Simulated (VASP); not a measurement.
These are PBEsol GGA, VASP's PBE PAW potentials (set 64) (plane waves; VASP 6.6.1) values and carry that method's errors.

Input for VASP

### KPOINTS
```
Automatic mesh
0
Gamma
11 11 11
0 0 0
```

### INCAR
```
! general
SYSTEM  = HgSe
PREC    = Accurate
ENCUT   = 500
LREAL   = .FALSE.
LASPH   = .TRUE.

! electronic loop
EDIFF   = 1E-6
NELM    = 100
ALGO    = Normal
LMAXMIX = 6

! smearing
ISMEAR  = 1
SIGMA   = 0.1

! functional
GGA     = PS

! ions
IBRION  = 2
NSW     = 40
ISIF    = 3
EDIFFG  = -0.02
PSTRESS = 200

! output
LWAVE   = .FALSE.
LCHARG  = .FALSE.
```

File POSCAR:
```
HgSe
1
    0.0000000000     2.8539758990     2.8539758990
    2.8539758990    -0.0000000000     2.8539758990
    2.8539758990     2.8539758990    -0.0000000000
Hg Se
1 1
Direct
  1.0000000000   0.0000000000   0.0000000000
  0.2500000000   0.2500000000   0.2500000000
```

POTCAR, in this order: Hg Se (PBE.64 set). Program: vasp_std.

The run wrote:

File OSZICAR:
```
       N       E                     dE             d eps       ncg     rms          rms(c)
DAV:   1     0.115865644338E+03    0.11587E+03   -0.87924E+03  1464   0.123E+03
DAV:   2    -0.339164311020E+00   -0.11620E+03   -0.11070E+03  1686   0.290E+02
DAV:   3    -0.457129336283E+01   -0.42321E+01   -0.42198E+01  1676   0.575E+01
DAV:   4    -0.459037113056E+01   -0.19078E-01   -0.19075E-01  1591   0.396E+00
DAV:   5    -0.459046396724E+01   -0.92837E-04   -0.92836E-04  1721   0.259E-01    0.134E+01
DAV:   6    -0.426020550334E+01    0.33026E+00   -0.65245E-01  1776   0.136E+01    0.946E+00
DAV:   7    -0.423862334083E+01    0.21582E-01   -0.21863E-01  1546   0.423E+00    0.295E+00
DAV:   8    -0.423474004323E+01    0.38833E-02   -0.36020E-02  1561   0.294E+00    0.296E-01
DAV:   9    -0.423441232678E+01    0.32772E-03   -0.29869E-03  1606   0.867E-01    0.108E-01
DAV:  10    -0.423440332239E+01    0.90044E-05   -0.13772E-04  1596   0.140E-01    0.283E-02
DAV:  11    -0.423440923229E+01   -0.59099E-05   -0.36448E-05  1556   0.846E-02    0.118E-02
DAV:  12    -0.423440723432E+01    0.19980E-05   -0.11361E-05  1641   0.579E-02    0.306E-03
DAV:  13    -0.423440736036E+01   -0.12604E-06   -0.91984E-07   803   0.821E-03
   1 F= 0.15692306E+01 E0= 0.15691747E+01  d E =0.156923E+01
```

### OUTCAR
```
------------------------ aborting loop because EDIFF is reached ----------------------------------------
  FORCE on cell =-STRESS in cart. coord.  units (eV):
  Direction    XX          YY          ZZ          XY          YZ          ZX
  --------------------------------------------------------------------------------------
  Total        5.7721528      5.7721528      5.7721528     -0.0000000     -0.0000000      0.0000000
  in kB      198.9149859    198.9149859    198.9149859     -0.0000000     -0.0000000      0.0000000
  external PRESSURE =      -1.0850141 kB  Pullay stress =     200.0000000 kB
  volume of cell :       46.49
      direct lattice vectors                 reciprocal lattice vectors
     0.000000000  2.853975899  2.853975899    -0.175194191  0.175194191  0.175194191
     2.853975899  0.000000000  2.853975899     0.175194191 -0.175194191  0.175194191
     2.853975899  2.853975899  0.000000000     0.175194191  0.175194191 -0.175194191
  FREE ENERGIE OF THE ION-ELECTRON SYSTEM (eV)
  ---------------------------------------------------
  free  energy   TOTEN  =        -4.2344073604 eV

  energy  without entropy=       -4.2345750143  energy(sigma->0) =       -4.23446324
  enthalpy is  TOTEN    =         1.5692306023 eV   P V=        5.8036379626

 reached required accuracy - stopping structural energy minimisation
```
(Selected blocks of OUTCAR.)

The compound is HgSe in the zinc blende structure. It was relaxed first under an external pressure of 20 GPa.
